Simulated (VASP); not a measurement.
Consider the following.

```yaml
crystal:
  lattice:
    - [3.99231, 0.00000, 0.00000]
    - [-1.99615, 3.45744, 0.00000]
    - [0.00000, 0.00000, 6.58799]
  atoms:
    - { symbol: Ge, position: [0.66667, 0.33333, 0.06285] }
    - { symbol: Ge, position: [0.33333, 0.66667, 0.93715] }
    - { symbol: Ge, position: [0.33333, 0.66667, 0.56285] }
    - { symbol: Ge, position: [0.66667, 0.33333, 0.43715] }
```

These are r2SCAN meta-GGA, VASP's PBE PAW potentials (set 64) (plane waves; VASP) values and carry that method's errors. Numerical set-up: 400 eV cut-off, 7×7×4 Γ-centred mesh, tetrahedra with Blöchl corrections, potentials Ge_d.

Problem. The job: Ge (space group P6_3/mmc), 4 atoms, r2SCAN, static run, 400 eV, 7×7×4 Γ-centred mesh, followed in the same run by bands along Γ–M–K–Γ–A–L–H–A, L–M and H–K (6 points per segment). Roughly how much core time does it take on a busy server core?

Solution. About 20 core-minutes (one run on a shared machine, a rough figure). It had 24 irreducible k-points on the mesh (the band path comes on top), 33 bands, up to 1677 plane waves and 32 electronic steps.

The structure comes from a computed database's Ge entry (P6_3/mmc); how it stands against other phases isn't given here. It was relaxed first.
